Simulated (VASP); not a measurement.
A 79-atom supercell of Al$_{2}$O$_{3}$ (corundum) holds Al vacancy in charge state -1. It is relaxed twice in a fixed cell, once without spin polarisation (0 μB) and once spin-polarised with the total moment held at 2 μB. Method: PBE GGA, VASP's PBE PAW potentials (set 64) (plane waves; VASP). Run with PREC = Normal, LREAL = Auto, ISYM = 0, NELECT = 382.0, EDIFF = 1E-5, 400 eV cut-off, 1×1×1 Γ-centred mesh, Gaussian smearing of 0.050 eV, potentials Al O.

The cell is charged, with a uniform compensating background. The supercell is sampled at Γ alone, which is coarse: total energies, pressure and levels can be off, energies of defects by several tenths of an eV.

Q: Which of these two states lies lower, and by how much?

A: The state with 2 μB lies lower, by 0.28 eV. This is not a singlet–triplet splitting: a singlet with the two holes' spins antiparallel on different O atoms was not tried, and it can lie well below the run without spin polarisation.

The cell is a supercell with a defect, built from Al2O3 (corundum).
